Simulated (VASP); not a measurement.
**A VASP 6.6.1 single-point calculation on BeS**

INCAR

```
PREC = Accurate
LASPH = .TRUE.
ISIF = 2
LREAL = .FALSE.
SIGMA = 0.01
LWAVE = .FALSE.
ISYM = 3
NBANDS = 11
GGA = CA
NSW = 0
ISMEAR = 0
IBRION = -1
NELM = 120
EDIFF = 1E-7
ENCUT = 400
LCHARG = .FALSE.
```

KPOINTS

```
KPOINTS created by Atomic Simulation Environment
0
Gamma
10 10 10
0 0 0
```

POSCAR

```
Be S
 1.0000000000000000
     0.0000000000000000    2.4343062285926913    2.4343062285926913
     2.4343062285926913    0.0000000000000000    2.4343062285926913
     2.4343062285926913    2.4343062285926913    0.0000000000000000
 Be  S
   1   1
Cartesian
  0.0000000000000000  0.0000000000000000 -0.0000000000000000
  1.2171531142963457  1.2171531142963457  1.2171531142963457
```

The recommended LDA PAW datasets give the neutral cell 8 valence electrons.

Command

```
mpirun -np 1 vasp_std
```

Question: Predict the outcome of this run.

Answer: VASP stopped with an error.

OSZICAR

```
N       E                     dE             d eps       ncg     rms          rms(c)
DAV:   1     0.134211831748E+02    0.13421E+02   -0.34303E+03  1042   0.512E+02
DAV:   2    -0.105493368621E+02   -0.23971E+02   -0.22804E+02  1398   0.967E+01
DAV:   3    -0.113534473043E+02   -0.80411E+00   -0.80318E+00  1312   0.182E+01
DAV:   4    -0.113579273106E+02   -0.44800E-02   -0.44794E-02  1232   0.159E+00
DAV:   5    -0.113579603272E+02   -0.33017E-04   -0.33016E-04  1285   0.133E-01
```

Standard output (part)

```
POSCAR found type information on POSCAR BeS
 POSCAR found :  2 types and       2 ions
 LDA part: xc-table for (Slater(with rela. corr.)+CA(PZ))
 , standard interpolation
 POSCAR, INCAR and KPOINTS ok, starting setup
 WAVECAR not read
 entering main loop
|                     _     ____    _    _    _____     _                     |
|                    | |   | |_) | | |  | | | |  __    | |                    |
|                    |_|   |  _ <  | |  | | | | |_ |   |_|                    |
|                     _    | |_) | | |__| | | |__| |    _                     |
|     internal error in CHECK_FULL_KPOINTS: KPOINTS_FULL not properly         |
|     initialised                                                             |
|     If you are not a developer, you should not encounter this problem.      |
|     Please submit a bug report.                                             |
```

Timing: the VASP run behind this (2 atoms in its input) lasted 1.4 s of wall time on one MPI rank of Intel Xeon 6975P-C. The host was shared with other jobs, which can slow a run.
